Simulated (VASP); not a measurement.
VASP 6.6.1 run: LaP

INCAR

```
LCHARG = .FALSE.
NELM = 55
GGA = PE
LASPH = .TRUE.
IBRION = -1
LWAVE = .FALSE.
ENCUT = 520
NSW = 0
ISMEAR = -1
PREC = Accurate
ISIF = 2
NBANDS = 15
NELECT = 16.5
LREAL = .FALSE.
EDIFF = 1E-7
SIGMA = 0.02
```

KPOINTS

```
KPOINTS created by Atomic Simulation Environment
0
Gamma
8 8 8
0 0 0
```

POSCAR

```
La P
 1.0000000000000000
     0.0000000000000000    3.0374441022999998    3.0830057639000001
     3.0374441022999998    0.0000000000000000    3.0830057639000001
     3.0374441022999998    3.0374441022999998    0.0000000000000000
 La  P
   1   1
Cartesian
  0.0000000000000000  0.0000000000000000  0.0000000000000000
  3.0374441023000007  3.0374441023000007  3.0830057639000001
```

The recommended PBE PAW datasets give the neutral cell 16 valence electrons.

Command

```
mpirun -np 1 vasp_std
```

Problem. How does this run end, and what does it give?

Solution. It converged. Results: pressure 9.6 GPa.

OSZICAR

```
N       E                     dE             d eps       ncg     rms          rms(c)
DAV:   1     0.136456279105E+03    0.13646E+03   -0.57838E+03  1778   0.138E+03
DAV:   2     0.490669290834E+01   -0.13155E+03   -0.12023E+03  2176   0.203E+02
DAV:   3    -0.959790924110E+01   -0.14505E+02   -0.13889E+02  2631   0.102E+02
DAV:   4    -0.102912665886E+02   -0.69336E+00   -0.67927E+00  3121   0.179E+01
DAV:   5    -0.103153892187E+02   -0.24123E-01   -0.24035E-01  2513   0.296E+00    0.417E+00
DAV:   6    -0.994968106472E+01    0.36571E+00   -0.15174E+00  2507   0.461E+00    0.279E+00
DAV:   7    -0.995283009109E+01   -0.31490E-02   -0.17468E-01  3208   0.271E+00    0.152E+00
DAV:   8    -0.996085384872E+01   -0.80238E-02   -0.60574E-02  2770   0.238E+00    0.341E-01
DAV:   9    -0.995962940598E+01    0.12244E-02   -0.68151E-03  3314   0.836E-01    0.255E-01
DAV:  10    -0.995944520069E+01    0.18421E-03   -0.58128E-03  3138   0.692E-01    0.656E-02
DAV:  11    -0.995932698582E+01    0.11821E-03   -0.22264E-03  3120   0.345E-01    0.385E-02
DAV:  12    -0.995929676016E+01    0.30226E-04   -0.25588E-04  3035   0.105E-01    0.387E-03
DAV:  13    -0.995929739754E+01   -0.63738E-06   -0.57925E-06  2712   0.184E-02    0.220E-03
DAV:  14    -0.995929716500E+01    0.23255E-06   -0.12846E-06  3139   0.837E-03    0.997E-04
DAV:  15    -0.995929715296E+01    0.12041E-07   -0.15482E-07  2206   0.440E-03
   1 F= -.99592972E+01 E0= -.99583328E+01  d E =-.192870E-02
```

The cell is charged and sits in a uniform background.

On sound settings PBE gives a gap of -0.10 eV on its mesh and a pressure of -1.8 GPa for the intended cell.

Timing: the VASP run behind this (2 atoms in its input) took 42 s of wall time on one MPI rank of Intel Xeon Platinum 8488C. The host was shared, so the time is rough.
